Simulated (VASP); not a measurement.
# TeAs (Pm-3m) in VASP: relaxation of cell and atoms with PBE

Aim: the relaxation of cell and atoms of TeAs with PBE.

All numbers are computed with VASP 6.6.1; they aren't measurements. Logs are shortened: lines on timing, memory, paths and dates and some standing lists are left out, and cuts for length are marked.

## Step 1: The cell of the first run

The structure is cubic, space group Pm-3m (No. 221). The conventional cell has a = 3.650 Å, b = 3.650 Å, c = 3.650 Å, α = 90.00°, β = 90.00°, γ = 90.00°. Te (site symmetry m-3m) has 8 As at 3.16 Å and 6 Te at 3.65 Å within 4.2 Å. Within 4.2 Å of As (site symmetry m-3m) lie 8 Te at 3.16 Å and 6 As at 3.65 Å.

## Step 2: Relaxation of cell and atoms, PBE

The input, INCAR:

```
SYSTEM = TeAs
PREC     = Accurate       ! precision mode
ENCUT    = 500            ! plane-wave cutoff, eV
EDIFF    = 1E-7           ! SCF threshold, eV
ISMEAR   = -1             ! smearing method
SIGMA    = 0.05           ! smearing width, eV
LREAL    = .False.        ! projectors in reciprocal space
LASPH    = .True.         ! aspherical terms in the spheres
NELM     = 120            ! most SCF steps
ALGO     = Normal         ! electronic algorithm
ISIF     = 3              ! what is computed and relaxed
LWAVE    = .False.        ! write WAVECAR
LCHARG   = .False.        ! write CHGCAR
GGA      = PE             ! functional
IBRION   = 2              ! ionic algorithm
NSW      = 80             ! ionic steps
EDIFFG   = -0.01          ! ionic threshold
GGA_COMPAT= .False.      
NELMIN   = 4
```

The input, KPOINTS:

```
regular mesh
0
Gamma
  7 7 7
  0 0 0
```

The input, POSCAR:

```
TeAs
1.0
    3.6500000000      0.0000000000      0.0000000000
    0.0000000000      3.6500000000      0.0000000000
    0.0000000000      0.0000000000      3.6500000000
Te As
1 1
Direct
    0.0000000000      0.0000000000      0.0000000000
    0.5000000000      0.5000000000      0.5000000000
```

Potentials or basis: VASP PAW PBE potentials, release 64 (Te, As).

Command:

```sh
> cat potpaw_PBE.64/Te/POTCAR potpaw_PBE.64/As/POTCAR > POTCAR
> mpirun -np 1 vasp_std > vasp.out
```

OUTCAR:

```text
SYSTEM = TeAs
   PREC = Accurate
   ENCUT = 500
   EDIFF = 1E-7
   ISMEAR = -1
   LREAL = .False.
   LASPH = .True.
   NELM = 120
   ISIF = 3
   GGA = PE
   IBRION = 2
   NSW = 80
   EDIFFG = -0.01
   NELMIN = 4

 ion  position               nearest neighbor table
   1  0.000  0.000  0.000-   2 3.16   2 3.16   2 3.16   2 3.16   2 3.16   2 3.16   2 3.16   2 3.16

   2  0.500  0.500  0.500-   1 3.16   1 3.16   1 3.16   1 3.16   1 3.16   1 3.16   1 3.16   1 3.16

  LATTYP: Found a simple cubic cell.
 ALAT       =     3.6500000000

  Lattice vectors:

 A1 = (   3.6500000000,   0.0000000000,   0.0000000000)
 A2 = (   0.0000000000,   3.6500000000,   0.0000000000)
 A3 = (   0.0000000000,   0.0000000000,   3.6500000000)

Analysis of symmetry for initial positions (statically):
=====================================================================
 Subroutine PRICEL returns:
 Original cell was already a primitive cell.

 Routine SETGRP: Setting up the symmetry group for a
 simple cubic supercell.

 Subroutine GETGRP returns: Found 48 space group operations
 (whereof 48 operations were pure point group operations)
 out of a pool of 48 trial point group operations.

The static configuration has the point symmetry O_h .

Analysis of symmetry for dynamics (positions and initial velocities):
=====================================================================
 Subroutine PRICEL returns:
 Original cell was already a primitive cell.

 Routine SETGRP: Setting up the symmetry group for a
 simple cubic supercell.

 Subroutine GETGRP returns: Found 48 space group operations
 (whereof 48 operations were pure point group operations)
 out of a pool of 48 trial point group operations.

The dynamic configuration has the point symmetry O_h .

 Subroutine INISYM returns: Found 48 space group operations
 (whereof 48 operations are pure point group operations),
 and found     1 'primitive' translations

----------------------------------------------------------------------------------------

                                     Primitive cell

  volume of cell :      48.6271

  direct lattice vectors                    reciprocal lattice vectors
     3.650000000  0.000000000  0.000000000     0.273972603  0.000000000  0.000000000
     0.000000000  3.650000000  0.000000000     0.000000000  0.273972603  0.000000000
     0.000000000  0.000000000  3.650000000     0.000000000  0.000000000  0.273972603

  length of vectors
     3.650000000  3.650000000  3.650000000     0.273972603  0.273972603  0.273972603

  position of ions in fractional coordinates (direct lattice)
[... 67 lines left out ...]
   ICHARG =      2    charge: 1-file 2-atom 10-const
   ISPIN  =      1    spin polarized calculation?
   LNONCOLLINEAR =      F non collinear calculations
   LSORBIT =      F    spin-orbit coupling
   LASPH  =      T    aspherical Exc in radial PAW
   ENCUT  =  500.0 eV  36.75 Ry    6.06 a.u.   6.65  6.65  6.65*2*pi/ulx,y,z
   NELM   =    120;   NELMIN=  4; NELMDL= -5     # of ELM steps
   EDIFF  = 0.1E-06   stopping-criterion for ELM
   LREAL  =      F    real-space projection
   EDIFFG = -.1E-01   stopping-criterion for IOM
   NSW    =     80    number of steps for IOM
   IBRION =      2    ionic relax: 0-MD 1-quasi-New 2-CG
   NFREE  =      1    steps in history (QN), initial steepest desc. (CG)
   ISIF   =      3    stress and relaxation
   ISYM   =      2    0-nonsym 1-usesym 2-fastsym
   POTIM  = 0.5000    time-step for ionic-motion
   TEBEG  =    0.0;   TEEND  =   0.0 temperature during run
   PSTRESS=    0.0 pullay stress
   NELECT =      11.0000    total number of electrons
   NUPDOWN=      -1.0000    fix difference up-down
   EMIN   =  10.00;   EMAX   =-10.00  energy-range for DOS
   EFERMI =   0.00;   METHOD = LEGACY
   ISMEAR =    -1;   SIGMA  =   0.05  broadening in eV -4-tet -1-fermi 0-gaus
   EFERMI_NEDOS =   21; number of points for ismear=-14 and -15
   IALGO  =     38    algorithm
   IMIX   =      4    mixing-type and parameters
     AMIX     =   0.40;   BMIX     =  1.00
     AMIX_MAG =   1.60;   BMIX_MAG =  1.00
  volume/ion in A,a.u.               =      24.31       164.08
  Fermi-wavevector in a.u.,A,eV,Ry     =   0.997500  1.885001 13.537879  0.995006
  Thomas-Fermi vector in A             =   2.129660
   LORBIT       =      0    0 simple, 1 ext, 2 COOP (PROOUT), +10 PAW based schemes
   GGA     = PE    functional components
   LHFCALC =     F    Hartree Fock is set to
   AEXX    =    0.0000 exact exchange contribution
   IVDW    =     0    specifies the selected vdW correction
   LEPSILON=     F    determine dielectric tensor
   LRPA    =     F    only Hartree local field effects (RPA)
 conjugate gradient relaxation of ions
 non-spin polarized calculation
  energy-cutoff  :      500.00
  volume of cell :       48.63
 maximum number of plane-waves:      1259
 NGX is ok and might be reduce to    28
   NGX = 13   NGY = 13   NGZ = 13

--------------------------------------- Ionic step        1  -------------------------------------------

 number of electron      10.9999997 magnetization

 Free energy of the ion-electron system (eV)
  ---------------------------------------------------
  ext. energy  EPLUGINS =         0.00000000
  ---------------------------------------------------
  free energy    TOTEN  =        -6.94824625 eV

  energy without entropy =       -6.92868123  energy(sigma->0) =       -6.93846374

------------------------ aborting loop because EDIFF is reached ----------------------------------------

  FORCE on cell =-STRESS in cart. coord.  units (eV):
  Direction    XX          YY          ZZ          XY          YZ          ZX
  --------------------------------------------------------------------------------------
  -------------------------------------------------------------------------------------
  Total       -0.5701966     -0.5701966     -0.5701966     -0.0000000      0.0000000      0.0000000
  in kB      -18.7869639    -18.7869639    -18.7869639     -0.0000000      0.0000000      0.0000000
  external PRESSURE =     -18.7869639 kB  Pullay stress =       0.0000000 kB
[... 59 lines left out ...]
--------------------------------------- Ionic step        3  -------------------------------------------

 number of electron      10.9999998 magnetization

 Free energy of the ion-electron system (eV)
  ---------------------------------------------------
  ext. energy  EPLUGINS =         0.00000000
  ---------------------------------------------------
  free energy    TOTEN  =        -6.95719454 eV

  energy without entropy =       -6.93932024  energy(sigma->0) =       -6.94825739

 E-fermi :   7.3507     XC(G=0): -10.4115

 val. band max:        7.3157538663   @ k =   0.4286   0.4286   0.1429
 cond. band min:       7.3541867384   @ k =   0.2857   0.1429   0.0000
 fundamental gap:      0.0384328721
 Fermi energy:         7.3506723905

 k-point     1 :       0.0000    0.0000    0.0000
  band No.  band energies     occupation
      1      -6.9947      2.00000
      2      -0.3528      2.00000
      3       4.7756      2.00000
      4       4.7756      2.00000
      5       4.7756      2.00000
      6      10.6427      0.00000
      7      10.6427      0.00000
      8      11.7009      0.00000
      9      11.7009      0.00000
[... 255 lines left out ...]
  FREE ENERGIE OF THE ION-ELECTRON SYSTEM (eV)
  ---------------------------------------------------
  free  energy   TOTEN  =        -6.9571945387 eV

  energy  without entropy=       -6.9393202431  energy(sigma->0) =       -6.94825739

 reached required accuracy - stopping structural energy minimisation
```

Wall time 22 s (1 thread of Intel Xeon 8481C, shared host); peak memory 0.16 GiB.

What came out:

```yaml
Free_energy: -6.9572 eV
Relaxed_volume: 23.57 Å³/atom
Relaxed_cell: a = 3.613 Å, b = 3.613 Å, c = 3.613 Å, α = 90.00°, β = 90.00°, γ = 90.00°
Space_group_after_relaxing_to_0.1_Å: Pm-3m (No. 221)
Energy_gained_by_relaxing: 4.5 meV/atom
Ionic_steps: 3
Pressure_after_relaxing: 0.0 GPa
Band_gap_on_the_k_mesh: zero (an odd number of electrons rules out a gap without spin polarisation)
```

The path:
```csv
step,energy change (eV),largest force (eV/Å),pressure (GPa),volume (Å³)
1,0.0000,0.0000,-1.88,48.63
2,-0.0078,0.0000,0.72,46.65
3,-0.0089,0.0000,0.00,47.15
```

Final structure:
```
CELL_PARAMETERS angstrom
3.61259 0.00000 0.00000
0.00000 3.61259 0.00000
0.00000 0.00000 3.61259
ATOMIC_POSITIONS crystal
Te 0.00000 0.00000 0.00000
As 0.50000 0.50000 0.50000
```

Levels at points of the mesh, in eV from the Fermi level:
| k point | band 2 | band 3 | band 4 | band 5 | band 6 | band 7 | band 8 | band 9 |
| --- | --- | --- | --- | --- | --- | --- | --- | --- |
| (0.00, 0.00, 0.00) | -7.70 | -2.58 | -2.58 | -2.58 | 3.29 | 3.29 | 4.35 | 4.35 |

Caveat: spin-orbit coupling is left out, which moves the levels of the heavy elements; an odd number of electrons without spin polarisation forces a metal; a magnetic or distorted state may lie lower.

The gap in the log of VASP goes by the Fermi energy; the results here count the filled bands.